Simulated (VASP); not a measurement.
A cell of Ge (diamond) near equilibrium:

```yaml
crystal:
  lattice:
    - [0.00000, 2.87431, 2.87431]
    - [2.87431, 0.00000, 2.87431]
    - [2.87431, 2.87431, 0.00000]
  atoms:
    - { symbol: Ge, position: [0.00000, 0.00000, 0.00000] }
    - { symbol: Ge, position: [0.25000, 0.25000, 0.25000] }
```

Method: PBE GGA, VASP's PBE PAW potentials (set 64) (plane waves; VASP 6.6.1).

| run | ΔE (meV/atom) | σxx | σyy | σzz | largest shear component, with its sign (GPa) | largest force (eV/Å) |
|---|---|---|---|---|---|---|
| as it is | 0.0 | 0.22 | 0.22 | 0.22 | 0.00 | 0.000 |
| after one change | 1.5 | 0.25 | 0.25 | 0.22 | 0.64 | 0.255 |
Stress is in GPa, positive when the cell is compressed.

Problem. Name the change that produced these shifts.
(A) uniaxial strain of -1.5 % along y
(B) atom 1 (Ge) moved by 0.150 Å along y
(C) atom 1 (Ge) moved by 0.025 Å along z
(D) uniaxial strain of +1.0 % along z

Solution. C, atom 1 (Ge) moved by 0.025 Å along z

The compound is Ge in the diamond structure.
